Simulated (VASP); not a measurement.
Computed with PBE GGA, VASP's PBE PAW potentials (set 64) (plane waves; VASP).

VASP input:

INCAR:
```
ALGO=Normal
EDIFF=1E-8
ENCUT=500
GGA=PE
ISMEAR=0
LASPH=T
LCHARG=F
LREAL=F
LWAVE=T
NELM=100
PREC=Normal
SIGMA=0.01
SYSTEM=NaBr
```

### KPOINTS
```
Automatic mesh
0
Gamma
 4 4 4
0 0 0
```

File POSCAR:
```
NaBr
4.2214270
  0.0000000000   0.7071068622   0.7071068622
  0.7071068622   0.0000000000   0.7071068622
  0.7071068622   0.7071068622   0.0000000000
Na Br
1 1
Cartesian
  0.0000000000   0.0000000000   0.0000000000
  0.7071068622   0.7071068622   0.7071068622
```

POTCAR, in this order: Na_sv_GW Br_GW (PBE.64 set). Program: vasp_std.

Q: Predict the energy per atom (σ→0), band gap (on the k-mesh).

A: 
```yaml
energy per atom (σ→0): -4.098 eV/atom
band gap (on the k-mesh): 4.15 eV
```

### OSZICAR
```
...
DAV:  10    -0.819649315434E+01   -0.44737E-04   -0.66929E-05   196   0.665E-02    0.404E-03
DAV:  11    -0.819649237077E+01    0.78356E-06   -0.33803E-06   216   0.211E-02    0.126E-03
DAV:  12    -0.819649331054E+01   -0.93976E-06   -0.20166E-07   224   0.440E-03    0.436E-04
DAV:  13    -0.819649333792E+01   -0.27386E-07   -0.22446E-08   212   0.128E-03    0.437E-05
DAV:  14    -0.819649331286E+01    0.25066E-07   -0.30132E-09   112   0.321E-04    0.553E-05
DAV:  15    -0.819649329924E+01    0.13618E-07   -0.18375E-10   108   0.185E-04    0.192E-05
DAV:  16    -0.819649330027E+01   -0.10359E-08   -0.12327E-10   104   0.841E-05
   1 F= -.81964933E+01 E0= -.81964933E+01  d E =-.513526E-68
```

The compound is NaBr in the rock salt structure. The cell was not relaxed at this level. The k-mesh is coarse (spacing up to 0.46 per Å, 2π included), so the numbers may not be converged in it.
